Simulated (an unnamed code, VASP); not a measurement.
# Cross-check of GaAs (GaAs(110)) between VASP and the unnamed code, part 2 of 3

Wanted: the spread between two codes on one cell, functional and k mesh.  The structure shown is the end of the VASP relaxation below.

VASP 6.6.1 and the unnamed code.

So far: Set-up; VASP: relaxation, PBE.

### 3. The unnamed code: single point, PBE

Level of this step: the unnamed code beside VASP: Kohn-Sham DFT, plane waves, PBE (unnamed code).

The unnamed code runs on its default PAW (the set named soft_2) files.

The same cell, functional, mesh and smearing now go to the unnamed code, which takes its cutoff from its data sets.

Contents of input.yaml:

```yaml
crystal:
  lattice:
    - [3.91051505, 0.0, 0.0]
    - [0.0, 5.53030342, 0.0]
    - [0.0, 0.0, 32.71708183]
  atoms:
    - { symbol: Ga, position: [0.0, 0.05696597, 0.25779527] }
    - { symbol: Ga, position: [0.5, 0.47540693, 0.30410128] }
    - { symbol: Ga, position: [0.0, 0.98410865, 0.37337533] }
    - { symbol: Ga, position: [0.5, 0.48291209, 0.43530878] }
    - { symbol: Ga, position: [0.0, 0.98658781, 0.5] }
    - { symbol: Ga, position: [0.5, 0.48291209, 0.56469122] }
    - { symbol: Ga, position: [0.0, 0.98410865, 0.62662467] }
    - { symbol: Ga, position: [0.5, 0.47540693, 0.69589872] }
    - { symbol: Ga, position: [0.0, 0.05696597, 0.74220473] }
    - { symbol: As, position: [0.0, 0.73962343, 0.30967751] }
    - { symbol: As, position: [0.5, 0.27837999, 0.23490784] }
    - { symbol: As, position: [0.0, 0.7440099, 0.4366884] }
    - { symbol: As, position: [0.5, 0.24679366, 0.37062355] }
    - { symbol: As, position: [0.0, 0.7440099, 0.5633116] }
    - { symbol: As, position: [0.5, 0.24701095, 0.5] }
    - { symbol: As, position: [0.0, 0.73962343, 0.69032249] }
    - { symbol: As, position: [0.5, 0.24679366, 0.62937645] }
    - { symbol: As, position: [0.5, 0.27837999, 0.76509216] }
hamiltonian:
  xc: pbe
  pseudopotentials: { kind: paw }
kpoints:
  mp_grid: { grid: [6, 5, 1] }
scf:
  occupations: { method: gaussian, width: 0.03 }
  n_extra_bands: 8
efield:
  axis: 3
  dipole_correction: true
  ramp_width: 0.04
output:
  forces: true
  eigenvalues: true
  write_density: true
  write_potential: true
  elf: true
  volumetric_format: npy
```

The run is started by

```sh
$ dft run input.yaml --threads 8 --pin off --max-ram 18432MiB --backend cpu --events-out ev --progress --plain --runs-dir out
```

Numbers of over 12 decimals in the logs are rounded to 6 here.

What it wrote:

```text
scf.n_extra_bands = 8 over 126 filled bands (N_el = 252.0): the run solves 134 bands
Engine: dft, aarch64-unknown-linux-gnu
Pseudopotentials: kind: paw
Pseudopotential: Ga, paw, valence charge 13, recommended cutoff 420 eV (normal), Ga.paw
Pseudopotential: As, paw, valence charge 15, recommended cutoff 420 eV (normal), As.paw
Functional definition: PBE
  parameter kappa = 0.804
  parameter beta = 0.066725
  exchange = pbe_x(kappa = kappa, mu = beta*pi^2/3)
  correlation = pbe_c(beta = beta)
Crystal: 18 atoms, lattice volume = 707.551 Å³
Basis set: ecut = 420 eV, 13899 PW (Γ), exchange–correlation on 54×80×450 points (8 copies of the dense FFT grid, shifted against one another)
Bands: 134, of which v1, the nominal top of the filled ones, is band 126 counted from 1 (125 counted from 0)
Symmetry: 2 space group operations
k-points: 12 of 30 (time reversal used)
Non-local potential: Ga, projectors of the file, l = 0: 2, l = 1: 2, l = 2: 3, l = 3: 1
Non-local potential: As, projectors of the file, l = 0: 2, l = 1: 2, l = 2: 3, l = 3: 1
PAW form: soft (Blöchl's): semilocal exchange-correlation on the pseudo side does not see the compensation charge
PAW one-centre angular grid: Ga, 590 points (default); XC on 64 Gauss nodes
PAW one-centre angular grid: As, 590 points (default); XC on 64 Gauss nodes
Initial density: superposition of atomic densities (neutral atoms: chi_scale 0, normalization atom), corrected by the library's trained network
Initial wavefunctions: pseudopotential atomic-orbital guess
Functional: x = pbe(κ = 0.804, μ = 0.219515), c = pbe(β = 0.066725)
SCF iter   1: F=—  HF=-77756.703797 eV  |F-HF|=—  |Δ(HF+E_count)|=         —  Δρ=1.53e-3  dr2=4.56e-2  ethr=1.77e-3  p=0.000 e·Å  D=7.33e-14 V/Å  ΔV_dip=-0.00 eV  dr2_dipole=4.71e-9  V_vac-E_F(+/−)=4.18/4.18 eV  ⟨swp⟩=6.5  Hψ=6140  notcnv=0
efield: sawtooth ramp at fractional position 0.9800 (placed from the atoms, in the widest stretch of the axis that holds none; the zero of the levels goes with the place), width 0.0400; the density the first Hamiltonian is built on has a dipole p = 0.000 e·Å; the dipole correction subtracts the counter field D = 7.33e-14 V/Å, which shifts the + side's vacuum level by -0.00 eV against the − side's; the planar-averaged density in the ramp window peaks in size at 7.2e-6 e/Å³
preconditioner: auto → Resta (q_TF=auto, 2.297 Å⁻¹)  ε∞=3.0  [insulator: Δε(μ)=0.571 eV  Ē_g=12.586 eV  σ=0.030 eV  W_gap=1.00  n_scr=156 (ndim 8)  ℏωp=17.8 eV  f_vac=0.416  D(μ)=0.00/eV (n_scr^D=0)  ε∞_Penn≈3.0  vacuum switching on, ρ_ref=1.1e-2 e/Å³]
SCF iter   2: F=—  HF=-77756.690291 eV  |F-HF|=—  |Δ(HF+E_count)|=   1.35e-2  Δρ=8.57e-4  dr2=2.94e-2  ethr=1.81e-5  p=0.000 e·Å  D=1.07e-5 V/Å  ΔV_dip=-0.00 eV  dr2_dipole=1.93e-8  V_vac-E_F(+/−)=4.30/4.30 eV  ⟨swp⟩=2.2  Hψ=3095  notcnv=0  defer=22
SCF iter   3: F=—  HF=-77756.688212 eV  |F-HF|=—  |Δ(HF+E_count)|=   2.08e-3  Δρ=5.74e-4  dr2=6.31e-3  ethr=1.17e-5  p=-0.000 e·Å  D=-3.19e-6 V/Å  ΔV_dip=0.00 eV  dr2_dipole=5.03e-9  V_vac-E_F(+/−)=4.20/4.20 eV  ⟨swp⟩=2.2  Hψ=1863  notcnv=0  defer=22
SCF iter   4: F=—  HF=-77756.688794 eV  |F-HF|=—  |Δ(HF+E_count)|=   5.82e-4  Δρ=3.22e-4  dr2=1.24e-3  ethr=2.50e-6  p=0.000 e·Å  D=4.58e-6 V/Å  ΔV_dip=-0.00 eV  dr2_dipole=1.42e-8  V_vac-E_F(+/−)=4.21/4.21 eV  ⟨swp⟩=2.0  Hψ=2491  notcnv=0  defer=22
SCF iter   5: F=—  HF=-77756.688618 eV  |F-HF|=—  |Δ(HF+E_count)|=   1.76e-4  Δρ=1.33e-4  dr2=1.39e-4  ethr=4.93e-7  p=-0.000 e·Å  D=-5.14e-6 V/Å  ΔV_dip=0.00 eV  dr2_dipole=8.19e-9  V_vac-E_F(+/−)=4.21/4.21 eV  ⟨swp⟩=2.0  Hψ=2462  notcnv=0  defer=22
SCF iter   6: F=—  HF=-77756.688669 eV  |F-HF|=—  |Δ(HF+E_count)|=   5.04e-5  Δρ=5.26e-5  dr2=2.84e-5  ethr=5.50e-8  p=0.000 e·Å  D=3.72e-5 V/Å  ΔV_dip=-0.00 eV  dr2_dipole=5.34e-7  V_vac-E_F(+/−)=4.20/4.21 eV  ⟨swp⟩=2.0  Hψ=3098  notcnv=0  defer=22
SCF iter   7: F=—  HF=-77756.688606 eV  |F-HF|=—  |Δ(HF+E_count)|=   6.29e-5  Δρ=1.87e-5  dr2=4.49e-6  ethr=1.13e-8  p=-0.000 e·Å  D=-3.79e-5 V/Å  ΔV_dip=0.00 eV  dr2_dipole=5.61e-7  V_vac-E_F(+/−)=4.21/4.21 eV  ⟨swp⟩=2.0  Hψ=3120  notcnv=0  defer=22
SCF iter   8: F=—  HF=-77756.688608 eV  |F-HF|=—  |Δ(HF+E_count)|=   2.07e-6  Δρ=7.89e-6  dr2=4.64e-6  ethr=1.78e-9  p=0.000 e·Å  D=1.11e-4 V/Å  ΔV_dip=-0.00 eV  dr2_dipole=4.73e-6  V_vac-E_F(+/−)=4.20/4.21 eV  ⟨swp⟩=2.0  Hψ=3098  notcnv=0  defer=22
SCF iter   9: F=—  HF=-77756.688607 eV  |F-HF|=—  |Δ(HF+E_count)|=   4.86e-7  Δρ=4.86e-6  dr2=4.04e-7  ethr=1.78e-9  p=-0.000 e·Å  D=-2.73e-5 V/Å  ΔV_dip=0.00 eV  dr2_dipole=2.82e-7  V_vac-E_F(+/−)=4.21/4.20 eV  ⟨swp⟩=2.0  Hψ=1811  notcnv=0  defer=22
SCF iter  10: F=-77756.688607 eV  HF=-77756.688607 eV  |F-HF|=2.03e-8  |Δ(HF+E_count)|=   1.72e-7  Δρ=2.13e-6  dr2=3.77e-8  ethr=3.97e-11  p=0.000 e·Å  D=9.40e-7 V/Å  ΔV_dip=-0.00 eV  dr2_dipole=2.61e-10  V_vac-E_F(+/−)=4.21/4.21 eV  ⟨swp⟩=14.1  Hψ=12282  notcnv=0
SCF 1 converged in 10 iterations: F = -77756.688607 eV  dr2 = 3.77e-8
  greatest PAW one-centre occupation: 0.999 electrons in one spin orbital (limit 2), on the As atom at site 10 (counted from 0), in its partial waves of l = 2
WARN: The output density's exchange-correlation potential varies sharply where the density is thin. Do not read a vacuum level from v_tot or v_xc, or from such a field of the output density. On a cell that repeats whose density bears no net charge and no dipole along the vacuum's axis use v_es (v_loc + v_h of the components); under efield.dipole_correction with no amplitude use v_es + v_field, which holds any externa [...]
SCF converged after 10 iterations
Free energy (F): -77756.688607 eV
Harris-Foulkes:  -77756.688607 eV  (|F-HF|=2.03e-8)
Internal energy: -77756.688607 eV  (E = F + TS)
E sigma→0 (E₀):  -77756.688607 eV
Fermi energy:    3.211542 eV
Dipole field:    D = -0.000011 V/Å  (p = -0.000041 e·Å, saw-weighted, corrected)
Work function:   Φ+ = 4.2054 eV   Φ− = 4.2050 eV
Levels:          The Fermi level and band energies are counted from a zero that moves with the ramp; work functions are not
--- Per-component energies (eV) ---
  E_band       = -4173.564245
  E_kinetic    = 1968.497350
  E_local      = -299951.825033  (includes V_loc(G=0)·N_el)
  E_nonlocal   = -2215.232065
  E_hartree    = 149433.218870
  E_xc         = -1333.573477
  E_vxc        = -1233.215740  (∫ρ·V_xc dr)
  E_paw        = -34413.711568  (= ΣΔE_a)
  E_vpaw       = -1608.201517  (= ΣTr[D̂ρ^β])
  E_aug_tail   = -0.001002  (compensation charges beyond the density's cutoff)
  E_efield     = 0.000000  (sawtooth field / dipole correction)
  E_vefield    = 0.000000  (∫n·V_field dr)
  E_ewald      = 108755.938319
  E_smearing   = -0.000000  (= −TS)
  E_closure    = -0.000000  (closes the sum)
  Σ components = -77756.688607   (vs F -77756.688607, Δ=0.00e0)
--- Forces (eV/Å), atoms counted from 1 ---
  atom   1  Ga    -0.00000000     0.01998240    -0.00179842
  atom   2  Ga    -0.00000000     0.04560509     0.02309903
  atom   3  Ga    -0.00000000     0.02270791    -0.00862757
  atom   4  Ga    -0.00000000     0.03687603    -0.00180984
  atom   5  Ga    -0.00000000    -0.00075620    -0.00000186
  atom   6  Ga    -0.00000000     0.03687830     0.00180491
  atom   7  Ga    -0.00000000     0.02271036     0.00862072
  atom   8  Ga    -0.00000000     0.04560530    -0.02310623
  atom   9  Ga    -0.00000000     0.01997816     0.00179663
  atom  10  As    -0.00000000     0.00886559    -0.00794302
  atom  11  As     0.00000000    -0.04732663     0.10806250
  atom  12  As    -0.00000000    -0.03131264    -0.02220111
  atom  13  As    -0.00000000    -0.03128886     0.01480808
  atom  14  As    -0.00000000    -0.03131353     0.02220437
  atom  15  As    -0.00000000    -0.04742729     0.00000108
  atom  16  As     0.00000000     0.00886607     0.00795274
  atom  17  As    -0.00000000    -0.03129002    -0.01479929
  atom  18  As    -0.00000000    -0.04732831    -0.10805837
  max |Σ_I F_I| component: 3.17e-5 eV/Å
--- Band table (eV; the first three rows and the last of 12) ---
  k-point 0: bands = [... 122 lower, 2.4308, 2.5271, 2.7856, 2.9136, 3.5520, 3.8268, 4.2593, 4.5936, ... 4 higher]
  k-point 1: bands = [... 122 lower, 2.1960, 2.3429, 2.4858, 2.5254, 3.8716, 4.2697, 4.4861, 4.4898, ... 4 higher]
  k-point 2: bands = [... 122 lower, 1.8229, 1.8908, 1.9295, 1.9369, 3.9176, 4.1096, 4.3259, 4.4757, ... 4 higher]
  k-point 11: bands = [... 122 lower, 1.1860, 1.2717, 1.6367, 1.6807, 3.5105, 3.9517, 4.0140, 4.9565, ... 4 higher]
```

Wall time 56 s (8 threads of Arm Neoverse N1, shared host); peak memory 3.8 GiB.

### 4. Side by side

Known differences besides the PAW data sets themselves: the data sets hold 252 valence electrons in the unnamed code (default PAW (the set named soft_2) files) and 72 in VASP; the cutoff is 420 eV in the unnamed code and 320 eV in VASP (PREC = Normal, projectors in real space); VASP leaves aspherical gradient terms in its spheres out (LASPH is not set), the unnamed code keeps them. Total energies have different zeros and are not compared.

The two programs side by side:

```tsv
quantity	unnamed code	VASP	difference
gap on the k mesh (eV)	0.597	0.605	-0.008
```

At this near-relaxed geometry the largest component of a force difference is 86 meV/Å.

### 5. What moves the difference

The difference is large enough to ask for its cause, so further runs change the set-up of one program at a time, as the table lists.

```tsv
run	r.m.s. force difference (meV/Å)
as above	24
norm-conserving potentials (cutoff 1143 eV)	21
```

The further unnamed-code run took 3.4 min on 8 threads of Arm Neoverse N1, shared host.

### 6. VASP: band structure, PBE

The same path points are solved in both programs, so levels can be compared one by one.

Contents of INCAR:

```
SYSTEM = GaAs
PREC = Normal
ENCUT = 320
EDIFF = 1E-06
NELM = 120
ISMEAR = 0
SIGMA = 0.03
LREAL = Auto
ALGO = Fast
GGA = PE
NBANDS = 54
LORBIT = 11
LWAVE = .FALSE.
LCHARG = .TRUE.
KPAR = 2
IDIPOL = 3
LDIPOL = .TRUE.
DIPOL = 0.5 0.5 0.5
LVHAR = .TRUE.
LVACPOTAV = .TRUE.
NEDOS = 1500
```

Contents of POSCAR:

```
GaAs
1.0
    3.9105150539      0.0000000000      0.0000000000
    0.0000000000      5.5303034250      0.0000000000
    0.0000000000      0.0000000000     32.7170818320
Ga As
9 9
Direct
    0.0000000000      0.0569659719      0.2577952731
    0.5000000000      0.4754069305      0.3041012774
    0.0000000000      0.9841086481      0.3733753295
    0.5000000000      0.4829120903      0.4353087815
    0.0000000000      0.9865878115      0.5000000000
    0.5000000000      0.4829120903      0.5646912185
    0.0000000000      0.9841086481      0.6266246705
    0.5000000000      0.4754069305      0.6958987226
    0.0000000000      0.0569659719      0.7422047269
    0.0000000000      0.7396234293      0.3096775146
    0.5000000000      0.2783799919      0.2349078439
    0.0000000000      0.7440098999      0.4366883974
    0.5000000000      0.2467936599      0.3706235529
    0.0000000000      0.7440098999      0.5633116026
    0.5000000000      0.2470109451      0.5000000000
    0.0000000000      0.7396234293      0.6903224854
    0.5000000000      0.2467936599      0.6293764471
    0.5000000000      0.2783799919      0.7650921561
```

Contents of KPOINTS:

```
Automatic mesh
0
Gamma
6 5 1
0 0 0
```

Contents of KPOINTS_OPT:

```
Line mode
14
Line-mode
Reciprocal
  0.00000000   0.00000000   0.00000000 GAMMA
  0.50000000   0.00000000   0.00000000 X

  0.50000000   0.00000000   0.00000000 X
  0.50000000   0.50000000   0.00000000 S

  0.50000000   0.50000000   0.00000000 S
  0.00000000   0.50000000   0.00000000 Y

  0.00000000   0.50000000   0.00000000 Y
  0.00000000   0.00000000   0.00000000 GAMMA

  0.00000000   0.00000000   0.00000000 GAMMA
  0.50000000   0.50000000   0.00000000 S
```

PAW data sets: Ga and As (PBE family, release 64).

The run is started by

```sh
$ mpirun -np 4 vasp_std
```

What it wrote:

```text
[banner, memory and clock lines left out]
running    4 mpi-ranks, on    1 nodes
[...]
LDA part: xc-table for (Slater+PW92), standard interpolation
 POSCAR, INCAR and KPOINTS ok, starting setup
[...]
entering main loop
       N       E                     dE             d eps       ncg     rms          rms(c)
DAV:   1     0.296465714726E+03    0.29647E+03   -0.18810E+04  1312   0.693E+02
DAV:   2    -0.403430447332E+02   -0.33681E+03   -0.32521E+03  1754   0.149E+02
DAV:   3    -0.732026660741E+02   -0.32860E+02   -0.32430E+02  1560   0.489E+01
DAV:   4    -0.743861665527E+02   -0.11835E+01   -0.11801E+01  1712   0.104E+01
[...]
RMM:  20    -0.724496208029E+02   -0.76084E-05   -0.35431E-07   874   0.122E-03    0.367E-04
RMM:  21    -0.724496278620E+02   -0.70591E-05   -0.45008E-07  1055   0.123E-03    0.267E-04
RMM:  22    -0.724496285837E+02   -0.72164E-06   -0.55251E-08   592   0.634E-04
|                                                                             |
[...]
|     workfunction values.                                                    |
|                                                                             |

   1 F= -.72449629E+02 E0= -.72449629E+02  d E =-.522596E-12
 Start KPOINTS_OPT (optional k-point list driver)
k-point batch [1-12\70]
       N       E                     dE             ncg
DAV:   1    -0.388315484501E+03   -0.72351E+04     1296
DAV:   2    -0.436429344643E+04   -0.39760E+04     1716
DAV:   3    -0.477451287906E+04   -0.41022E+03     1592
DAV:   4    -0.478856479252E+04   -0.14052E+02     1736
[...]
DAV:   8    -0.478895712550E+04   -0.26512E-04     1616
DAV:   9    -0.478895712680E+04   -0.13002E-05     1272
DAV:  10    -0.478895712694E+04   -0.14164E-06     1048
[...]
k-point batch [61-70\70]
       N       E                     dE             ncg
DAV:   1    -0.243917422107E+03   -0.12632E+05     1080
DAV:   2    -0.351992018434E+04   -0.32760E+04     1438
DAV:   3    -0.383455495056E+04   -0.31463E+03     1320
DAV:   4    -0.384475681870E+04   -0.10202E+02     1440
[...]
DAV:   8    -0.384505710145E+04   -0.27570E-04     1448
DAV:   9    -0.384505710265E+04   -0.12000E-05     1056
DAV:  10    -0.384505710279E+04   -0.13738E-06      928
```

Hardware: 4 MPI ranks of AMD EPYC 9R14 (Zen 4), shared host.

[end of part 2 of 3]

[Lines on the potential files, build, host, timing and source positions are cut from VASP's logs without a mark.]

[Logs are printed without paths, hosts, clocks, repeated set-up lines and the standing remarks that a program may print on its own settings, such as how far it seeks lower states.]

[Hosts, paths, dates, database ids (printed as entryN), source tags and the programs' standing remarks are cut or masked in the printed files.]
